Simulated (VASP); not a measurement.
Level of theory: PBE GGA with D4 dispersion, VASP's PBE PAW potentials (set 64) (plane waves; VASP).

The input files of a VASP run:

### KPOINTS
```
K-points
0
Gamma
8 8 8
```

File POSCAR:
```
CdSe
3.1223140
  0.0000000000   0.9999998497   0.9999998497
  0.9999998497   0.0000000000   0.9999998497
  0.9999998497   0.9999998497   0.0000000000
Cd Se
1 1
Cart
  0.0000000000   0.0000000000   0.0000000000
  0.4999999248   0.4999999248   0.4999999248
```

### INCAR
```
SYSTEM=CdSe
PREC=Accurate; ENCUT=520; LREAL=F
LASPH=T
EDIFF=1E-7; NELM=100; ALGO=Normal
LMAXMIX=4
ISMEAR=0; SIGMA=0.05
GGA=PE; IVDW=13
ISIF=2
LWAVE=F; LCHARG=F
```

POTCAR, in this order: Cd Se (PBE.64 set). Program: vasp_std.

Output of the run:

File OUTCAR:
```
 ion  position               nearest neighbor table
   1  0.000  0.000  0.000-   2 2.70   2 2.70   2 2.70   2 2.70
   2  0.250  0.250  0.250-   1 2.70   1 2.70   1 2.70   1 2.70
  LATTYP: Found a face centered cubic cell.
 ALAT       =     6.2446270612
 Subroutine PRICEL returns:
 Original cell was already a primitive cell.
 Subroutine GETGRP returns: Found 24 space group operations
The static configuration has the point symmetry T_d .
The dynamic configuration has the point symmetry T_d .
 Subroutine INISYM returns: Found 24 space group operations
 Subroutine IBZKPT returns following result:
 Found     29 irreducible k-points:

 Following reciprocal coordinates:
            Coordinates               Weight
  0.000000  0.000000  0.000000      1.000000
  0.125000  0.000000  0.000000      8.000000
  0.250000  0.000000  0.000000      8.000000
  0.375000  0.000000  0.000000      8.000000
  0.500000  0.000000  0.000000      4.000000
  0.125000  0.125000  0.000000      6.000000
  0.250000  0.125000  0.000000     24.000000
  0.375000  0.125000  0.000000     24.000000
  0.500000  0.125000  0.000000     24.000000
 -0.375000  0.125000  0.000000     24.000000
 -0.250000  0.125000  0.000000     24.000000
 -0.125000  0.125000  0.000000     12.000000
  0.250000  0.250000  0.000000      6.000000
  0.375000  0.250000  0.000000     24.000000
  0.500000  0.250000  0.000000     24.000000
 -0.375000  0.250000  0.000000     24.000000
 -0.250000  0.250000  0.000000     12.000000
  0.375000  0.375000  0.000000      6.000000
  0.500000  0.375000  0.000000     24.000000
 -0.375000  0.375000  0.000000     12.000000
  0.500000  0.500000  0.000000      3.000000
  0.375000  0.250000  0.125000     24.000000
  0.500000  0.250000  0.125000     48.000000
 -0.375000  0.250000  0.125000     24.000000
  0.500000  0.375000  0.125000     24.000000
 -0.375000  0.375000  0.125000     48.000000
 -0.250000  0.375000  0.125000     24.000000
 -0.375000  0.500000  0.125000     12.000000
 -0.250000  0.500000  0.250000      6.000000
   k-points           NKPTS =     29   k-points in BZ     NKDIM =     29   number of bands    NBANDS=     13
   number of dos      NEDOS =    301   number of ions     NIONS =      2
   total plane-waves  NPLWV =  46656
   dimension x,y,z NGX =    36 NGY =   36 NGZ =   36
   dimension x,y,z NGXF=    72 NGYF=   72 NGZF=   72
   ions per type =               1   1
   PREC   = accura    normal or accurate (medium, high low for compatibility)
   ISTART =      0    job   : 0-new  1-cont  2-samecut
   ICHARG =      2    charge: 1-file 2-atom 10-const
   ISPIN  =      1    spin polarized calculation?
   LNONCOLLINEAR =      F non collinear calculations
   LSORBIT =      F    spin-orbit coupling
   INIWAV =      1    electr: 0-lowe 1-rand  2-diag
   ENCUT  =  520.0 eV  38.22 Ry    6.18 a.u.   8.21  8.21  8.21*2*pi/ulx,y,z
   NELM   =    100;   NELMIN=  2; NELMDL= -5     # of ELM steps
   EDIFF  = 0.1E-06   stopping-criterion for ELM
   LREAL  =      F    real-space projection
   NLSPLINE    = F    spline interpolate recip. space projectors
   LMAXMIX     =    4 max onsite mixed and CHGCAR
   VOSKOWN=      0    Vosko Wilk Nusair interpolation
   EDIFFG = 0.1E-05   stopping-criterion for IOM
   NSW    =      0    number of steps for IOM
   NBLOCK =      1;   KBLOCK =      1    inner block; outer block
   IBRION =     -1    ionic relax: 0-MD 1-quasi-New 2-CG
   NFREE  =      0    steps in history (QN), initial steepest desc. (CG)
   ISIF   =      2    stress and relaxation
   ISYM   =      2    0-nonsym 1-usesym 2-fastsym
   TEIN   =    0.0    initial temperature
   TEBEG  =    0.0;   TEEND  =   0.0 temperature during run
   SMASS  =  -3.00    Nose mass-parameter (am)
...
```

**OSZICAR**
```
       N       E                     dE             d eps       ncg     rms          rms(c)
DAV:   1     0.107124805086E+03    0.10712E+03   -0.88329E+03   770   0.123E+03
DAV:   2    -0.131929125132E+01   -0.10844E+03   -0.10320E+03   894   0.282E+02
DAV:   3    -0.586139351704E+01   -0.45421E+01   -0.45293E+01   854   0.610E+01
DAV:   4    -0.588652674056E+01   -0.25133E-01   -0.25131E-01   844   0.451E+00
DAV:   5    -0.588668661165E+01   -0.15987E-03   -0.15987E-03   864   0.330E-01    0.550E+00
DAV:   6    -0.551534918176E+01    0.37134E+00   -0.70680E-01   969   0.104E+01    0.439E+00
DAV:   7    -0.549578223481E+01    0.19567E-01   -0.15266E-01   809   0.293E+00    0.197E+00
DAV:   8    -0.549658643428E+01   -0.80420E-03   -0.13040E-02   774   0.165E+00    0.231E-01
DAV:   9    -0.549676628271E+01   -0.17985E-03   -0.18913E-03   879   0.611E-01    0.481E-02
DAV:  10    -0.549684498854E+01   -0.78706E-04   -0.21426E-04   794   0.205E-01    0.465E-02
DAV:  11    -0.549689583725E+01   -0.50849E-04   -0.91457E-05   774   0.736E-02    0.159E-02
DAV:  12    -0.549689441968E+01    0.14176E-05   -0.67388E-06   875   0.352E-02    0.454E-03
DAV:  13    -0.549689524843E+01   -0.82875E-06   -0.25223E-06   764   0.103E-02    0.336E-03
DAV:  14    -0.549689523338E+01    0.15051E-07   -0.81988E-08   637   0.219E-03
   1 F= -.60887403E+01 E0= -.60887403E+01  d E =-.954519E-12
```

**OUTCAR**
```
------------------------ aborting loop because EDIFF is reached ----------------------------------------
  Edisp (eV):   -0.59185
  FORCE on cell =-STRESS in cart. coord.  units (eV):
  Direction    XX          YY          ZZ          XY          YZ          ZX
  --------------------------------------------------------------------------------------
  Total      -0.96470    -0.96470    -0.96470     0.00000     0.00000     0.00000
  in kB     -25.38884   -25.38884   -25.38884     0.00000     0.00000     0.00000
  external pressure =      -25.39 kB  Pullay stress =        0.00 kB
  volume of cell :       60.88
      direct lattice vectors                 reciprocal lattice vectors
     0.000000000  3.122313531  3.122313531    -0.160137666  0.160137666  0.160137666
     3.122313531  0.000000000  3.122313531     0.160137666 -0.160137666  0.160137666
     3.122313531  3.122313531  0.000000000     0.160137666  0.160137666 -0.160137666
  FREE ENERGIE OF THE ION-ELECTRON SYSTEM (eV)
  ---------------------------------------------------
  free  energy   TOTEN  =        -6.0887402920 eV

  energy  without entropy=       -6.0887402920  energy(sigma->0) =       -6.08874029
```
(Selected blocks of OUTCAR.)

OUTCAR:
```
 val. band max:        0.3464903736   @ k =   0.0000   0.0000   0.0000

 cond. band min:       0.7909885509   @ k =   0.0000   0.0000   0.0000


 Fermi energy:         0.5792028353

 k-point     1 :       0.0000    0.0000    0.0000
  band No.  band energies     occupation
      1     -11.8355      2.00000
      2      -7.3550      2.00000
      3      -7.3550      2.00000
      4      -7.3550      2.00000
      5      -7.0593      2.00000
      6      -7.0593      2.00000
      7       0.3465      2.00000
      8       0.3465      2.00000
      9       0.3465      2.00000
     10       0.7910      0.00000
     11       6.2680      0.00000
     12       6.2680      0.00000
     13       6.2680      0.00000

 k-point     2 :       0.1250    0.0000    0.0000
  band No.  band energies     occupation
      1     -11.7911      2.00000
      2      -7.3413      2.00000
      3      -7.3413      2.00000
      4      -7.3115      2.00000
      5      -7.0599      2.00000
      6      -7.0599      2.00000
      7      -0.8117      2.00000
      8       0.2396      2.00000
      9       0.2396      2.00000
     10       1.7863      0.00000
     11       6.0366      0.00000
     12       6.4504      0.00000
     13       6.4504      0.00000

 k-point     3 :       0.2500    0.0000    0.0000
  band No.  band energies     occupation
      1     -11.6831      2.00000
      2      -7.3113      2.00000
      3      -7.3113      2.00000
      4      -7.1709      2.00000
      5      -7.0574      2.00000
      6      -7.0574      2.00000
      7      -2.1248      2.00000
      8       0.0022      2.00000
      9       0.0022      2.00000
     10       2.4906      0.00000
     11       6.1842      0.00000
     12       6.7436      0.00000
     13       6.7436      0.00000

 k-point     4 :       0.3750    0.0000    0.0000
  band No.  band energies     occupation
      1     -11.5739      2.00000
      2      -7.2875      2.00000
      3      -7.2875      2.00000
...
```

The compound is CdSe in the zinc blende structure, whereas wurtzite is the usual form. This cell is one point of a volume scan, at 1.06 of the reference volume.
